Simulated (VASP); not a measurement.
Computed with PBE GGA, VASP's PBE PAW potentials (set 64) (plane waves; VASP).

Gaps are without spin-orbit coupling. The cells were relaxed with plain PBE, without a dispersion correction, which leaves the layers of WSe2 too far apart (c = 14.76 Å) and makes its gap wider than at the true layer spacing.

Task: Order these relaxed crystals by band gap, smallest first: WSe2, P6_3/mmc (194); BeTe, F-43m (216); PbSe, Fm-3m (225); NaI, Fm-3m (225).

Result: PbSe, Fm-3m (225) (0.43 eV), WSe2, P6_3/mmc (194) (1.43 eV), BeTe, F-43m (216) (2.02 eV), NaI, Fm-3m (225) (3.59 eV)
